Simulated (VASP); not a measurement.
# Al3Ir (Pm-3m) in VASP: single point with r2SCAN

Aim: the single point of Al3Ir with r2SCAN.

Program: VASP 6.6.1. These are calculated values, not measurements. Logs are shortened: lines on timing, memory, paths and dates and some standing lists are left out, and cuts for length are marked.

## 1. The cell of the first run

Symmetry: Pm-3m, No. 221, cubic system. Conventional cell: a = 3.786 Å, b = 3.786 Å, c = 3.786 Å, α = 90.00°, β = 90.00°, γ = 90.00°. Within 3.5 Å of Ir (site symmetry m-3m) lie 12 Al at 2.68 Å. Al (site symmetry 4/mmm) has 4 Ir at 2.68 Å and 8 Al at 2.68 Å within 3.5 Å.

## 2. Single point, r2SCAN

POSCAR reads:

```
Al3Ir
1.0
    3.7861290000      0.0000000000      0.0000000000
    0.0000000000      3.7861290000      0.0000000000
    0.0000000000      0.0000000000      3.7861290000
Ir Al
1 3
Direct
    0.0000000000      0.0000000000      0.0000000000
    0.0000000000      0.5000000000      0.5000000000
    0.5000000000      0.0000000000      0.5000000000
    0.5000000000      0.5000000000      0.0000000000
```

INCAR.step1 reads:

```
PREC = Accurate
ENCUT = 550
ISMEAR = -1
SIGMA = 0.0889
LREAL = False
LASPH = True
NELM = 120
NBANDS = 17
GGA = PE
ALGO = Normal
EDIFF = 1E-5
LWAVE = True
LCHARG = False
GGA_COMPAT = False
```

INCAR.step2 reads:

```
PREC = Accurate
ENCUT = 550
EDIFF = 1E-6
ISMEAR = -1
SIGMA = 0.0889
LREAL = False
LASPH = True
NELM = 120
ALGO = Normal
ISIF = 2
LWAVE = False
LCHARG = False
METAGGA = R2SCAN
LMIXTAU = True
NBANDS = 17
ISTART = 1
GGA_COMPAT = False
```

KPOINTS reads:

```
Automatic mesh
0
Gamma
  9 9 9
```

Potentials or basis: VASP PAW PBE potentials, release 64 (Ir, Al).

Launch:

```console
$ cat potpaw_PBE.64/Ir/POTCAR potpaw_PBE.64/Al/POTCAR > POTCAR
$ cp INCAR.step1 INCAR
$ mpirun -np 1 vasp_std > vasp.out
$ cp INCAR.step2 INCAR
$ mpirun -np 1 vasp_std > vasp.out
```

OUTCAR:

```text
PREC = Accurate
   ENCUT = 550
   EDIFF = 1E-6
   ISMEAR = -1
   LREAL = False
   LASPH = True
   NELM = 120
   ISIF = 2
   METAGGA = R2SCAN
   ISTART = 1

 ion  position               nearest neighbor table
   1  0.000  0.000  0.000-   2 2.68   3 2.68   4 2.68   2 2.68   3 2.68   2 2.68   4 2.68   2 2.68
                             3 2.68   4 2.68   3 2.68   4 2.68
   2  0.000  0.500  0.500-   1 2.68   3 2.68   4 2.68   1 2.68   4 2.68   1 2.68   3 2.68   1 2.68
                             3 2.68   4 2.68   4 2.68   3 2.68
   3  0.500  0.000  0.500-   1 2.68   2 2.68   4 2.68   1 2.68   4 2.68   2 2.68   4 2.68   4 2.68
                             1 2.68   2 2.68   1 2.68   2 2.68
   4  0.500  0.500  0.000-   1 2.68   2 2.68   3 2.68   2 2.68   3 2.68   1 2.68   3 2.68   3 2.68
                             1 2.68   2 2.68   2 2.68   1 2.68

  LATTYP: Found a simple cubic cell.
 ALAT       =     3.7861290000

  Lattice vectors:

 A1 = (   3.7861290000,   0.0000000000,   0.0000000000)
 A2 = (   0.0000000000,   3.7861290000,   0.0000000000)
 A3 = (   0.0000000000,   0.0000000000,   3.7861290000)

Analysis of symmetry for initial positions (statically):
=====================================================================
 Subroutine PRICEL returns:
 Original cell was already a primitive cell.

 Routine SETGRP: Setting up the symmetry group for a
 simple cubic supercell.

 Subroutine GETGRP returns: Found 48 space group operations
 (whereof 48 operations were pure point group operations)
 out of a pool of 48 trial point group operations.

The static configuration has the point symmetry O_h .

Analysis of symmetry for dynamics (positions and initial velocities):
=====================================================================
 Subroutine PRICEL returns:
 Original cell was already a primitive cell.

 Routine SETGRP: Setting up the symmetry group for a
 simple cubic supercell.

 Subroutine GETGRP returns: Found 48 space group operations
 (whereof 48 operations were pure point group operations)
 out of a pool of 48 trial point group operations.

The dynamic configuration has the point symmetry O_h .

 Subroutine INISYM returns: Found 48 space group operations
 (whereof 48 operations are pure point group operations),
 and found     1 'primitive' translations

----------------------------------------------------------------------------------------

                                     Primitive cell

  volume of cell :      54.2733

  direct lattice vectors                    reciprocal lattice vectors
     3.786129000  0.000000000  0.000000000     0.264122010  0.000000000  0.000000000
     0.000000000  3.786129000  0.000000000     0.000000000  0.264122010  0.000000000
     0.000000000  0.000000000  3.786129000     0.000000000  0.000000000  0.264122010

  length of vectors
     3.786129000  3.786129000  3.786129000     0.264122010  0.264122010  0.264122010

  position of ions in fractional coordinates (direct lattice)
     0.000000000  0.000000000  0.000000000
     0.000000000  0.500000000  0.500000000
     0.500000000  0.000000000  0.500000000
     0.500000000  0.500000000  0.000000000

  ion indices of the primitive-cell ions
   primitive index   ion index
                 1           1
                 2           2
                 3           3
                 4           4

----------------------------------------------------------------------------------------

 KPOINTS: Automatic mesh

Automatic generation of k-mesh.
 Grid dimensions read from file:
 generate k-points for:    9    9    9

 Generating k-lattice:

  Cartesian coordinates                     Fractional coordinates (reciprocal lattice)
     0.029346890  0.000000000  0.000000000     0.111111111  0.000000000  0.000000000
     0.000000000  0.029346890  0.000000000     0.000000000  0.111111111  0.000000000
     0.000000000  0.000000000  0.029346890     0.000000000  0.000000000  0.111111111

  Length of vectors
     0.029346890  0.029346890  0.029346890

  Shift w.r.t. Gamma in fractional coordinates (k-lattice)
     0.000000000  0.000000000  0.000000000

 Subroutine IBZKPT returns following result:
 ===========================================

 Found     35 irreducible k-points:

 Following reciprocal coordinates:
            Coordinates               Weight
  0.000000  0.000000  0.000000      1.000000
  0.111111  0.000000  0.000000      6.000000
  0.222222  0.000000  0.000000      6.000000
  0.333333  0.000000  0.000000      6.000000
  0.444444  0.000000  0.000000      6.000000
  0.111111  0.111111  0.000000     12.000000
[... 16 lines left out ...]
  0.333333  0.333333  0.111111     24.000000
  0.444444  0.333333  0.111111     48.000000
 [... further k-points ...]
   k-points           NKPTS =     35   k-points in BZ     NKDIM =     35   number of bands    NBANDS=     17
   number of dos      NEDOS =    301   number of ions     NIONS =      4
   total plane-waves  NPLWV =  27000
   dimension x,y,z NGX =    30 NGY =   30 NGZ =   30
   dimension x,y,z NGXF=    60 NGYF=   60 NGZF=   60
   ions per type =               1   3
   NGX,Y,Z   is equivalent  to a cutoff of  13.17, 13.17, 13.17 a.u.
   NGXF,Y,Z  is equivalent  to a cutoff of  26.35, 26.35, 26.35 a.u.
 SYSTEM =  unknown system
   PREC   = accura    normal or accurate (medium, high low for compatibility)
   ISTART =      1    job   : 0-new  1-cont  2-samecut
   ICHARG =      0    charge: 1-file 2-atom 10-const
   ISPIN  =      1    spin polarized calculation?
   LNONCOLLINEAR =      F non collinear calculations
   LSORBIT =      F    spin-orbit coupling
   LASPH  =      T    aspherical Exc in radial PAW
   ENCUT  =  550.0 eV  40.42 Ry    6.36 a.u.   7.24  7.24  7.24*2*pi/ulx,y,z
   NELM   =    120;   NELMIN=  2; NELMDL=  0     # of ELM steps
   EDIFF  = 0.1E-05   stopping-criterion for ELM
   LREAL  =      F    real-space projection
   EDIFFG = 0.1E-04   stopping-criterion for IOM
   NSW    =      0    number of steps for IOM
   IBRION =     -1    ionic relax: 0-MD 1-quasi-New 2-CG
   NFREE  =      0    steps in history (QN), initial steepest desc. (CG)
   ISIF   =      2    stress and relaxation
   ISYM   =      2    0-nonsym 1-usesym 2-fastsym
   POTIM  = 0.5000    time-step for ionic-motion
   TEBEG  =    0.0;   TEEND  =   0.0 temperature during run
   PSTRESS=    0.0 pullay stress
   NELECT =      18.0000    total number of electrons
   NUPDOWN=      -1.0000    fix difference up-down
   EMIN   =  10.00;   EMAX   =-10.00  energy-range for DOS
   EFERMI =   0.00;   METHOD = LEGACY
   ISMEAR =    -1;   SIGMA  =   0.09  broadening in eV -4-tet -1-fermi 0-gaus
   EFERMI_NEDOS =   21; number of points for ismear=-14 and -15
   IALGO  =     38    algorithm
   IMIX   =      4    mixing-type and parameters
     AMIX     =   0.40;   BMIX     =  1.00
     AMIX_MAG =   1.60;   BMIX_MAG =  1.00
  volume/ion in A,a.u.               =      13.57        91.56
  Fermi-wavevector in a.u.,A,eV,Ry     =   1.133192  2.141423 17.471577  1.284125
  Thomas-Fermi vector in A             =   2.269895
   LORBIT       =      0    0 simple, 1 ext, 2 COOP (PROOUT), +10 PAW based schemes
   METAGGA = R2SCAN    functional components
   LHFCALC =     F    Hartree Fock is set to
   AEXX    =    0.0000 exact exchange contribution
   IVDW    =     0    specifies the selected vdW correction
   LEPSILON=     F    determine dielectric tensor
   LRPA    =     F    only Hartree local field effects (RPA)
 non-spin polarized calculation
  energy-cutoff  :      550.00
  volume of cell :       54.27
 maximum number of plane-waves:      1604
 NGX is ok and might be reduce to    30
   NGX = 15   NGY = 15   NGZ = 15

 number of electron      18.0000002 magnetization

 Free energy of the ion-electron system (eV)
  ---------------------------------------------------
  ext. energy  EPLUGINS =         0.00000000
  ---------------------------------------------------
  free energy    TOTEN  =       -74.77221618 eV

  energy without entropy =      -74.75460168  energy(sigma->0) =      -74.76340893

 E-fermi :  10.3161     XC(G=0): -12.6466

 val. band max:       10.2444559268   @ k =   0.3333   0.1111   0.0000
 cond. band min:      10.3593028405   @ k =   0.1111   0.0000   0.0000
 fundamental gap:      0.1148469137
 Fermi energy:        10.3161111179

 k-point     1 :       0.0000    0.0000    0.0000
  band No.  band energies     occupation
      1      -2.6679      2.00000
      2       4.6145      2.00000
      3       4.6145      2.00000
      4       7.0661      2.00000
      5       7.0661      2.00000
      6       7.0661      2.00000
[... 9 lines left out ...]
     16      19.4011      0.00000
     17      19.4011      0.00000

 k-point     2 :       0.1111    0.0000    0.0000
  band No.  band energies     occupation
      1      -2.5201      2.00000
      2       4.3820      2.00000
      3       4.6653      2.00000
      4       6.6079      2.00000
      5       6.6079      2.00000
      6       7.0459      2.00000
[... 9 lines left out ...]
     16      18.5730      0.00000
     17      18.5730      0.00000

 k-point     3 :       0.2222    0.0000    0.0000
  band No.  band energies     occupation
      1      -2.0814      2.00000
      2       3.4637      2.00000
      3       4.7998      2.00000
      4       6.0815      2.00000
      5       6.0815      2.00000
      6       6.8459      2.00000
[... 9 lines left out ...]
     16      18.0938      0.00000
     17      18.7866      0.00000

 k-point     4 :       0.3333    0.0000    0.0000
  band No.  band energies     occupation
      1      -1.3660      2.00000
      2       2.1274      2.00000
      3       4.9644      2.00000
      4       5.7032      2.00000
      5       5.7032      2.00000
      6       7.2138      2.00000
[... 9 lines left out ...]
     16      18.3911      0.00000
     17      18.4694      0.00000
[... 343 lines left out ...]
      1       0.2276      2.00000
      2       1.3907      2.00000
      3       4.5746      2.00000
      4       5.1574      2.00000
      5       5.6067      2.00000
      6       6.3350      2.00000
[... 9 lines left out ...]
     16      18.5992      0.00000
     17      19.0267      0.00000

 k-point    23 :       0.3333    0.3333    0.1111
  band No.  band energies     occupation
      1      -0.0386      2.00000
      2       2.7693      2.00000
      3       3.5648      2.00000
      4       5.1878      2.00000
      5       5.6271      2.00000
      6       6.1600      2.00000
[... 9 lines left out ...]
     16      18.2824      0.00000
     17      18.7974      0.00000

 k-point    24 :       0.4444    0.3333    0.1111
  band No.  band energies     occupation
      1       0.7693      2.00000
      2       1.9650      2.00000
      3       3.8444      2.00000
      4       4.7359      2.00000
      5       5.8048      2.00000
      6       6.0954      2.00000
[... 9 lines left out ...]
     16      18.4218      0.00000
     17      19.2618      0.00000

 [... further k-points ...]
[... 5 lines left out ...]
  --------------------------------------------------------------------------------------
  -------------------------------------------------------------------------------------
  Total        2.9265649      2.9265649      2.9265649      0.0000000      0.0000000      0.0000000
  in kB       86.3937896     86.3937896     86.3937896      0.0000000      0.0000000      0.0000000
  external PRESSURE =      86.3937896 kB  Pullay stress =       0.0000000 kB

 VOLUME and BASIS-vectors are now :
 -----------------------------------------------------------------------------
  energy-cutoff  :      550.00
  volume of cell :       54.27
      direct lattice vectors                 reciprocal lattice vectors
     3.786129000  0.000000000  0.000000000     0.264122010  0.000000000  0.000000000
     0.000000000  3.786129000  0.000000000     0.000000000  0.264122010  0.000000000
     0.000000000  0.000000000  3.786129000     0.000000000  0.000000000  0.264122010

 POSITION                                       TOTAL-FORCE (eV/Angst)
 -----------------------------------------------------------------------------------
      0.00000      0.00000      0.00000         0.000000      0.000000      0.000000
      0.00000      1.89306      1.89306         0.000000      0.000000      0.000000
      1.89306      0.00000      1.89306         0.000000      0.000000      0.000000
      1.89306      1.89306      0.00000         0.000000      0.000000      0.000000
 -----------------------------------------------------------------------------------
    total drift:                                0.000000     -0.000000      0.000000

  FREE ENERGIE OF THE ION-ELECTRON SYSTEM (eV)
  ---------------------------------------------------
  free  energy   TOTEN  =       -74.7722161814 eV

  energy  without entropy=      -74.7546016753  energy(sigma->0) =      -74.76340893
```

It took 87 s on 1 thread of Intel Xeon Platinum 8375C at 2.90GHz (Ice Lake), shared host; peak memory 0.19 GiB.

Results:

```
Free energy            : -74.7722 eV
Pressure               : 8.6 GPa
Band gap on the k mesh : zero (band 9 reaches 10.95 eV, above the bottom of band 10 at 8.29 eV)
```

Levels at points of the mesh, in eV from the Fermi level:
| k point | band 7 | band 8 | band 9 | band 10 | band 11 | band 12 |
| --- | --- | --- | --- | --- | --- | --- |
| (0.00, 0.00, 0.00) | -2.70 | -2.70 | -2.70 | -0.77 | 4.71 | 4.71 |

Caveat: the PAW data sets were made with another functional, which shifts forces and pressure a little; spin-orbit coupling is left out, which moves the levels of the heavy elements.
